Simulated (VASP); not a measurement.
Calculation: r2SCAN meta-GGA, VASP's PBE PAW potentials (set 64) (plane waves; VASP).

A VASP calculation is set up with these files.

File KPOINTS:
```
Automatic mesh
0
Gamma
6 6 4
0 0 0
```

### POSCAR
```
PbI2
1
    2.3136618910    -4.0073801124     0.0000000000
    2.3136618910     4.0073801124     0.0000000000
    0.0000000000     0.0000000000     7.2445347103
Pb I
1 2
Direct
  0.0000000000   0.0000000000   0.0000000000
  0.3333330000   0.6666670000   0.2572128684
  0.6666670000   0.3333330000   0.7427871316
```

INCAR:
```
SYSTEM = PbI2
PREC = Accurate; ENCUT = 480; LREAL = F
LASPH = T
EDIFF = 1E-7; NELM = 100; ALGO = Normal
LMAXMIX = 4; LMIXTAU = T
ISMEAR = 0; SIGMA = 0.05
METAGGA = R2SCAN
ISIF = 2
LWAVE = F; LCHARG = F
```

POTCAR, in this order: Pb_d I (PBE.64 set). Program: vasp_std.

The run wrote:

### OUTCAR
```
 ion  position               nearest neighbor table
   1  0.000  0.000  0.000-   2 3.26   3 3.26   3 3.26   2 3.26   3 3.26   2 3.26
   2  0.333  0.667  0.257-   1 3.26   1 3.26   1 3.26
   3  0.667  0.333  0.743-   1 3.26   1 3.26   1 3.26
  LATTYP: Found a hexagonal cell.
 ALAT       =     4.6273239255
 C/A-ratio  =     1.5655992161
 Subroutine PRICEL returns:
 Original cell was already a primitive cell.
 Subroutine GETGRP returns: Found 12 space group operations
The static configuration has the point symmetry D_3d.
The dynamic configuration has the point symmetry D_3d.
 Subroutine INISYM returns: Found 12 space group operations
 Subroutine IBZKPT returns following result:
 Found     24 irreducible k-points:

 Following reciprocal coordinates:
            Coordinates               Weight
  0.000000  0.000000  0.000000      1.000000
  0.166667 -0.000000  0.000000      6.000000
  0.333333 -0.000000  0.000000      6.000000
  0.500000 -0.000000  0.000000      3.000000
  0.166667  0.166667  0.000000      6.000000
  0.333333  0.166667  0.000000     12.000000
  0.333333  0.333333  0.000000      2.000000
...
```

OSZICAR:
```
       N       E                     dE             d eps       ncg     rms          rms(c)
DAV:   1     0.129058713556E+03    0.12906E+03   -0.11508E+04   864   0.130E+03
DAV:   2    -0.925125456427E+02   -0.22157E+03   -0.21584E+03  1012   0.323E+02
DAV:   3    -0.112911127595E+03   -0.20399E+02   -0.20028E+02  1082   0.105E+02
DAV:   4    -0.113575553808E+03   -0.66443E+00   -0.66323E+00  1134   0.246E+01
DAV:   5    -0.113591835608E+03   -0.16282E-01   -0.16281E-01  1096   0.326E+00    0.355E+00
DAV:   6    -0.110529162967E+03    0.30627E+01   -0.19038E+00   962   0.224E+01    0.314E+00
DAV:   7    -0.107567194393E+03    0.29620E+01   -0.80146E-01   864   0.742E+00    0.194E+00
DAV:   8    -0.107403890866E+03    0.16330E+00   -0.64339E-01   864   0.531E+00    0.410E-01
DAV:   9    -0.107655653202E+03   -0.25176E+00   -0.13130E-01   882   0.287E+00    0.446E-01
DAV:  10    -0.107671383461E+03   -0.15730E-01   -0.84488E-03   948   0.830E-01    0.360E-01
DAV:  11    -0.107669259468E+03    0.21240E-02   -0.67678E-02   864   0.189E+00    0.243E-01
DAV:  12    -0.107679962003E+03   -0.10703E-01   -0.14360E-02   864   0.105E+00    0.109E-01
DAV:  13    -0.107689455443E+03   -0.94934E-02   -0.30572E-03   864   0.457E-01    0.896E-02
DAV:  14    -0.107685852683E+03    0.36028E-02   -0.51542E-03   868   0.636E-01    0.584E-02
DAV:  15    -0.107690231904E+03   -0.43792E-02   -0.19346E-03   864   0.415E-01    0.226E-02
DAV:  16    -0.107690415823E+03   -0.18392E-03   -0.32135E-04   872   0.166E-01    0.412E-02
DAV:  17    -0.107690571911E+03   -0.15609E-03   -0.40459E-05   878   0.627E-02    0.380E-02
DAV:  18    -0.107690585013E+03   -0.13103E-04   -0.92009E-06   916   0.304E-02    0.185E-02
DAV:  19    -0.107690569834E+03    0.15180E-04   -0.14804E-05   866   0.282E-02    0.184E-02
DAV:  20    -0.107690600621E+03   -0.30787E-04   -0.10482E-05   868   0.356E-02    0.929E-03
DAV:  21    -0.107690603378E+03   -0.27574E-05   -0.15815E-06   896   0.138E-02    0.562E-03
DAV:  22    -0.107690603190E+03    0.18837E-06   -0.16487E-07   698   0.398E-03    0.497E-03
DAV:  23    -0.107690602975E+03    0.21509E-06   -0.98442E-07   864   0.107E-02    0.102E-03
DAV:  24    -0.107690603778E+03   -0.80316E-06   -0.11907E-07   700   0.450E-03    0.129E-03
DAV:  25    -0.107690603778E+03   -0.18690E-09   -0.15400E-07   672   0.415E-03
   1 F= -.10769060E+03 E0= -.10769060E+03  d E =-.111869E-16
```

### OUTCAR
```
------------------------ aborting loop because EDIFF is reached ----------------------------------------
  FORCE on cell =-STRESS in cart. coord.  units (eV):
  Direction    XX          YY          ZZ          XY          YZ          ZX
  --------------------------------------------------------------------------------------
  Total        0.0022863      0.0022863      0.0353668     -0.0000000      0.0000000     -0.0000000
  in kB        0.0272677      0.0272677      0.4217992     -0.0000000      0.0000000     -0.0000000
  external PRESSURE =       0.1587782 kB  Pullay stress =       0.0000000 kB
  volume of cell :      134.34
      direct lattice vectors                 reciprocal lattice vectors
     2.313661891 -4.007380112  0.000000000     0.216107635 -0.124769796  0.000000000
     2.313661891  4.007380112  0.000000000     0.216107635  0.124769796  0.000000000
     0.000000000  0.000000000  7.244534710     0.000000000  0.000000000  0.138035090
 POSITION                                       TOTAL-FORCE (eV/Angst)
 -----------------------------------------------------------------------------------
      0.00000      0.00000      0.00000        -0.000000      0.000000      0.000000
      2.31366      1.33580      1.86339         0.000000      0.000000     -0.011749
      2.31366     -1.33580      5.38115         0.000000     -0.000000      0.011749
 -----------------------------------------------------------------------------------
    total drift:                               -0.000000     -0.000000      0.000000
  FREE ENERGIE OF THE ION-ELECTRON SYSTEM (eV)
  ---------------------------------------------------
  free  energy   TOTEN  =      -107.6906037780 eV

  energy  without entropy=     -107.6906037780  energy(sigma->0) =     -107.69060378
```
(Selected blocks of OUTCAR.)

The compound is PbI2 in the 1T layered structure. It was relaxed first, which changed the volume by +7 %.
